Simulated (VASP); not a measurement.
# Na in VASP: single point with PBEsol

Aim: the single point of Na with PBEsol.

Everything below comes from runs of VASP 6.6.1. Logs are shortened: lines on timing, memory, paths and dates and some standing lists are left out, and cuts for length are marked.

### 1 The cell of the first run

The cell holds a slab with vacuum, 6 atoms: a = 3.663 Å, b = 3.663 Å, c = 30.955 Å, α = 90.00°, β = 90.00°, γ = 109.47°.

### 2 Single point, PBEsol

Contents of INCAR:

```
ALGO     = Normal         # electronic algorithm
DIPOL    = 0.5 0.5 0.500
EDIFF    = 1E-6           # SCF threshold, eV
ENCUT    = 520            # plane-wave cutoff, eV
GGA      = PS             # functional
IDIPOL   = 3            
ISIF     = 2              # what is computed and relaxed
ISMEAR   = 1              # smearing method
LASPH    = True           # aspherical terms in the spheres
LCHARG   = False          # write CHGCAR
LDIPOL   = True         
LREAL    = False          # projectors in reciprocal space
LWAVE    = False          # write WAVECAR
NBANDS   = 30             # bands
NELM     = 60             # most SCF steps
PREC     = Accurate       # precision mode
SIGMA    = 0.1            # smearing width, eV
```

Contents of KPOINTS:

```
k-points
0
Gamma
  10 10 1
```

Contents of POSCAR:

```
Na
1.0
    3.6632874580      0.0000000000      0.0000000000
   -1.2210958193      3.4537805373      0.0000000000
    0.0000000000      0.0000000000     30.9553084221
Na
6
Direct
    0.5000000000      0.5000000000      0.2664999009
    0.0000000000      0.0000000000      0.3586027405
    0.5000000000      0.5000000000      0.4516874191
    0.0000000000      0.0000000000      0.5483125809
    0.5000000000      0.5000000000      0.6413972504
    0.0000000000      0.0000000000      0.7335000787
```

Potentials or basis: VASP PAW PBE potentials, release 64 (Na_pv).

Run with:

```sh
$ cat potpaw_PBE.64/Na_pv/POTCAR > POTCAR
$ mpirun -np 1 vasp_std > vasp.out
```

OUTCAR:

```text
EDIFF = 1E-6
   ENCUT = 520
   GGA = PS
   ISIF = 2
   ISMEAR = 1
   LASPH = True
   LREAL = False
   NELM = 60
   PREC = Accurate

 ion  position               nearest neighbor table
   1  0.500  0.500  0.266-
   2  0.000  0.000  0.359-
   3  0.500  0.500  0.452-
   4  0.000  0.000  0.548-
   5  0.500  0.500  0.641-
   6  0.000  0.000  0.734-

  LATTYP: Found a base centered orthorhombic cell.
 ALAT       =     4.2300000000
 B/A-ratio  =     1.4142135624
 C/A-ratio  =     7.3180398161

  Lattice vectors:

 A1 = (   3.6632874580,   0.0000000000,   0.0000000000)
 A2 = (  -1.2210958193,   3.4537805373,   0.0000000000)
 A3 = (   0.0000000000,   0.0000000000,  30.9553084221)

Analysis of symmetry for initial positions (statically):
=====================================================================
 Subroutine PRICEL returns:
 Original cell was already a primitive cell.

 Routine SETGRP: Setting up the symmetry group for a
 base centered orthorhombic supercell.

 Subroutine GETGRP returns: Found  8 space group operations
 (whereof  4 operations were pure point group operations)
 out of a pool of  8 trial point group operations.

The static configuration has the point symmetry C_2v.
 The point group associated with its full space group is D_2h.

Analysis of symmetry for dynamics (positions and initial velocities):
=====================================================================
 Subroutine PRICEL returns:
 Original cell was already a primitive cell.

 Routine SETGRP: Setting up the symmetry group for a
 base centered orthorhombic supercell.

 Subroutine GETGRP returns: Found  8 space group operations
 (whereof  4 operations were pure point group operations)
 out of a pool of  8 trial point group operations.

The dynamic configuration has the point symmetry C_2v.
 The point group associated with its full space group is D_2h.

 Subroutine INISYM returns: Found  8 space group operations
 (whereof  4 operations are pure point group operations),
 and found     1 'primitive' translations

----------------------------------------------------------------------------------------

                                     Primitive cell

  volume of cell :     391.6525

  direct lattice vectors                    reciprocal lattice vectors
     3.663287458  0.000000000  0.000000000     0.272978851  0.096512598  0.000000000
    -1.221095819  3.453780537  0.000000000     0.000000000  0.289537795  0.000000000
     0.000000000  0.000000000 30.955308422     0.000000000  0.000000000  0.032304637

  length of vectors
     3.663287458  3.663287458 30.955308422     0.289537795  0.289537795  0.032304637

  position of ions in fractional coordinates (direct lattice)
     0.500000000  0.500000000  0.266499901
     0.000000000  0.000000000  0.358602740
     0.500000000  0.500000000  0.451687419
     0.000000000  0.000000000  0.548312581
     0.500000000  0.500000000  0.641397250
     0.000000000  0.000000000  0.733500079

  ion indices of the primitive-cell ions
   primitive index   ion index
                 1           1
                 2           2
                 3           3
                 4           4
                 5           5
                 6           6

----------------------------------------------------------------------------------------

 KPOINTS: k-points

Automatic generation of k-mesh.
 Grid dimensions read from file:
 generate k-points for:   10   10    1

 Generating k-lattice:

  Cartesian coordinates                     Fractional coordinates (reciprocal lattice)
     0.027297885  0.009651260  0.000000000     0.100000000  0.000000000  0.000000000
     0.000000000  0.028953779  0.000000000     0.000000000  0.100000000  0.000000000
     0.000000000  0.000000000  0.032304637     0.000000000  0.000000000  1.000000000

  Length of vectors
     0.028953779  0.028953779  0.032304637

  Shift w.r.t. Gamma in fractional coordinates (k-lattice)
     0.000000000  0.000000000  0.000000000

 Subroutine IBZKPT returns following result:
 ===========================================

 Found     31 irreducible k-points:

 Following reciprocal coordinates:
            Coordinates               Weight
  0.000000  0.000000  0.000000      1.000000
  0.100000 -0.000000  0.000000      4.000000
  0.200000 -0.000000  0.000000      4.000000
  0.300000 -0.000000  0.000000      4.000000
  0.400000 -0.000000  0.000000      4.000000
  0.500000 -0.000000  0.000000      2.000000
[... 16 lines left out ...]
  0.300000  0.300000  0.000000      2.000000
  0.400000  0.300000  0.000000      4.000000
 [... further k-points ...]
   k-points           NKPTS =     31   k-points in BZ     NKDIM =     31   number of bands    NBANDS=     30
   number of dos      NEDOS =    301   number of ions     NIONS =      6
   total plane-waves  NPLWV = 188160
   dimension x,y,z NGX =    28 NGY =   28 NGZ =  240
   dimension x,y,z NGXF=    56 NGYF=   56 NGZF=  480
   ions per type =               6
   NGX,Y,Z   is equivalent  to a cutoff of  12.71, 12.71, 12.89 a.u.
   NGXF,Y,Z  is equivalent  to a cutoff of  25.41, 25.41, 25.78 a.u.
 SYSTEM =  unknown system
   PREC   = accura    normal or accurate (medium, high low for compatibility)
   ISTART =      0    job   : 0-new  1-cont  2-samecut
   ICHARG =      2    charge: 1-file 2-atom 10-const
   ISPIN  =      1    spin polarized calculation?
   LNONCOLLINEAR =      F non collinear calculations
   LSORBIT =      F    spin-orbit coupling
   LASPH  =      T    aspherical Exc in radial PAW
   ENCUT  =  520.0 eV  38.22 Ry    6.18 a.u.   6.81  6.81 57.56*2*pi/ulx,y,z
   NELM   =     60;   NELMIN=  2; NELMDL= -5     # of ELM steps
   EDIFF  = 0.1E-05   stopping-criterion for ELM
   LREAL  =      F    real-space projection
   EDIFFG = 0.1E-04   stopping-criterion for IOM
   NSW    =      0    number of steps for IOM
   IBRION =     -1    ionic relax: 0-MD 1-quasi-New 2-CG
   NFREE  =      0    steps in history (QN), initial steepest desc. (CG)
   ISIF   =      2    stress and relaxation
   ISYM   =      2    0-nonsym 1-usesym 2-fastsym
   POTIM  = 0.5000    time-step for ionic-motion
   TEBEG  =    0.0;   TEEND  =   0.0 temperature during run
   PSTRESS=    0.0 pullay stress
   NELECT =      42.0000    total number of electrons
   NUPDOWN=      -1.0000    fix difference up-down
   EMIN   =  10.00;   EMAX   =-10.00  energy-range for DOS
   EFERMI =   0.00;   METHOD = LEGACY
   ISMEAR =     1;   SIGMA  =   0.10  broadening in eV -4-tet -1-fermi 0-gaus
   EFERMI_NEDOS =   21; number of points for ismear=-14 and -15
   IALGO  =     38    algorithm
   IMIX   =      4    mixing-type and parameters
     AMIX     =   0.40;   BMIX     =  1.00
     AMIX_MAG =   1.60;   BMIX_MAG =  1.00
  volume/ion in A,a.u.               =      65.28       440.50
  Fermi-wavevector in a.u.,A,eV,Ry     =   0.777782  1.469794  8.230765  0.604944
  Thomas-Fermi vector in A             =   1.880541
   LORBIT       =      0    0 simple, 1 ext, 2 COOP (PROOUT), +10 PAW based schemes
   GGA     = PS    functional components
   LHFCALC =     F    Hartree Fock is set to
   AEXX    =    0.0000 exact exchange contribution
   IVDW    =     0    specifies the selected vdW correction
   LEPSILON=     F    determine dielectric tensor
   LRPA    =     F    only Hartree local field effects (RPA)
 non-spin polarized calculation
 Methfessel and Paxton  Order N= 1 SIGMA  =   0.10
  energy-cutoff  :      520.00
  volume of cell :      391.65
 maximum number of plane-waves:     10620
   NGX = 13   NGY = 13   NGZ =115

 number of electron      42.0000020 magnetization

 dipolmoment           0.000000      0.000000      0.000002 electrons x Angstroem

 Free energy of the ion-electron system (eV)
  ---------------------------------------------------
  ext. energy  EPLUGINS =         0.00000000
  ---------------------------------------------------
  free energy    TOTEN  =        -8.02226886 eV

  energy without entropy =       -8.02094051  energy(sigma->0) =       -8.02182608

 E-fermi :  -0.9377     XC(G=0):  -4.1423

 val. band max:       -0.9488696957   @ k =   0.4000   0.2000   0.0000
 cond. band min:      -0.9299869273   @ k =  -0.4000   0.1000   0.0000
 fundamental gap:      0.0188827684
 Fermi energy:        -0.9376600371

 k-point     1 :       0.0000    0.0000    0.0000
  band No.  band energies     occupation
      1     -26.0316      2.00000
      2     -26.0316      2.00000
      3     -25.9997      2.00000
      4     -25.9996      2.00000
      5     -25.9968      2.00000
      6     -25.9968      2.00000
[... 22 lines left out ...]
     29       2.3120      0.00000
     30       3.7393      0.00000

 k-point     2 :       0.1000   -0.0000    0.0000
  band No.  band energies     occupation
      1     -26.0313      2.00000
      2     -26.0313      2.00000
      3     -26.0011      2.00000
      4     -26.0011      2.00000
      5     -25.9977      2.00000
      6     -25.9977      2.00000
[... 22 lines left out ...]
     29       2.4323      0.00000
     30       3.8501      0.00000

 k-point     3 :       0.2000   -0.0000    0.0000
  band No.  band energies     occupation
      1     -26.0306      2.00000
      2     -26.0306      2.00000
      3     -26.0068      2.00000
      4     -26.0067      2.00000
      5     -25.9984      2.00000
      6     -25.9983      2.00000
[... 22 lines left out ...]
     29       2.7709      0.00000
     30       3.8572      0.00000

 k-point     4 :       0.3000   -0.0000    0.0000
  band No.  band energies     occupation
      1     -26.0298      2.00000
      2     -26.0297      2.00000
      3     -26.0142      2.00000
      4     -26.0142      2.00000
      5     -25.9987      2.00000
      6     -25.9987      2.00000
[... 22 lines left out ...]
     29       2.6269      0.00000
     30       2.6643      0.00000

 k-point     5 :       0.4000   -0.0000    0.0000
  band No.  band energies     occupation
      1     -26.0291      2.00000
      2     -26.0290      2.00000
      3     -26.0203      2.00000
      4     -26.0202      2.00000
      5     -25.9989      2.00000
      6     -25.9988      2.00000
[... 22 lines left out ...]
     29       1.7732      0.00000
     30       2.5765      0.00000
[... 526 lines left out ...]
     29       3.3072      0.00000
     30       3.7563      0.00000

 k-point    22 :      -0.2000    0.2000    0.0000
  band No.  band energies     occupation
      1     -26.0300      2.00000
      2     -26.0300      2.00000
      3     -26.0068      2.00000
      4     -26.0068      2.00000
      5     -26.0038      2.00000
      6     -26.0038      2.00000
[... 22 lines left out ...]
     29       2.9582      0.00000
     30       4.3462      0.00000

 k-point    23 :       0.3000    0.3000    0.0000
  band No.  band energies     occupation
      1     -26.0281      2.00000
      2     -26.0281      2.00000
      3     -26.0153      2.00000
      4     -26.0152      2.00000
      5     -26.0121      2.00000
      6     -26.0121      2.00000
[... 22 lines left out ...]
     29       2.2726      0.00000
     30       2.3509      0.00000

 k-point    24 :       0.4000    0.3000    0.0000
  band No.  band energies     occupation
      1     -26.0277      2.00000
      2     -26.0276      2.00000
      3     -26.0201      2.00000
      4     -26.0201      2.00000
      5     -26.0113      2.00000
      6     -26.0112      2.00000
[... 22 lines left out ...]
     29       2.1837      0.00000
     30       2.5356      0.00000

 [... further k-points ...]

------------------------ aborting loop because EDIFF is reached ----------------------------------------

 vacuum level on the upper side and lower side of the slab       (xc-potential included)        -0.179        -0.179

  FORCE on cell =-STRESS in cart. coord.  units (eV):
  Direction    XX          YY          ZZ          XY          YZ          ZX
  --------------------------------------------------------------------------------------
  -------------------------------------------------------------------------------------
  Total       -0.2182230     -0.2144539     -0.2912602      0.0053302      0.0000000      0.0000000
  in kB       -0.8927095     -0.8772912     -1.1914914      0.0218048      0.0000000      0.0000000
  external PRESSURE =      -0.9871640 kB  Pullay stress =       0.0000000 kB

 VOLUME and BASIS-vectors are now :
 -----------------------------------------------------------------------------
  energy-cutoff  :      520.00
  volume of cell :      391.65
      direct lattice vectors                 reciprocal lattice vectors
     3.663287458  0.000000000  0.000000000     0.272978851  0.096512598  0.000000000
    -1.221095819  3.453780537  0.000000000     0.000000000  0.289537795  0.000000000
     0.000000000  0.000000000 30.955308422     0.000000000  0.000000000  0.032304637

 POSITION                                       TOTAL-FORCE (eV/Angst)
 -----------------------------------------------------------------------------------
      1.22110      1.72689      8.24959        -0.000000      0.000000      0.011640
      0.00000      0.00000     11.10066         0.000000      0.000000     -0.001183
      1.22110      1.72689     13.98212         0.000000      0.000000      0.043395
      0.00000      0.00000     16.97319        -0.000000      0.000000     -0.043395
      1.22110      1.72689     19.85465        -0.000000      0.000000      0.001183
      0.00000      0.00000     22.70572         0.000000      0.000000     -0.011640
 -----------------------------------------------------------------------------------
    total drift:                               -0.000000     -0.000000      0.000301

  FREE ENERGIE OF THE ION-ELECTRON SYSTEM (eV)
  ---------------------------------------------------
  free  energy   TOTEN  =        -8.0222688613 eV

  energy  without entropy=       -8.0209405097  energy(sigma->0) =       -8.02182608

 vacuum level on the upper side and lower side of the slab         1.653         1.653
```

Wall time 6.6 min (1 thread of AMD EPYC 7R13 (Zen 3), shared host); peak memory 0.55 GiB.

What came out:

| Property | Result |
| --- | --- |
| Free energy | -8.0223 eV |
| Largest force | 0.043 eV/Å |
| Band gap on the k mesh | zero (bands 21 and 22 overlap by 3.34 eV) |

Forces on the atoms (eV/Å):
```
Na   0.000  0.000  0.012
Na   0.000  0.000 -0.001
Na   0.000  0.000  0.043
Na   0.000  0.000 -0.043
Na   0.000  0.000  0.001
Na   0.000  0.000 -0.012
```

Levels at points of the mesh, in eV from the Fermi level:
```csv
k point,band 17,band 18,band 19,band 20,band 21,band 22,band 23,band 24,band 25,band 26
"(0.00, 0.00, 0.00)",-24.79,-24.79,-3.21,-2.96,-2.45,-1.78,-0.93,-0.02,0.77,1.95
"(0.50, 0.00, 0.00)",-24.79,-24.79,-0.05,-0.05,0.18,0.18,0.63,0.63,1.42,1.42
"(0.50, 0.50, 0.00)",-24.80,-24.79,0.75,0.97,1.23,1.44,1.49,1.99,2.05,2.62
```

Caveat: the PAW data sets were made with another functional, which shifts forces and pressure a little.
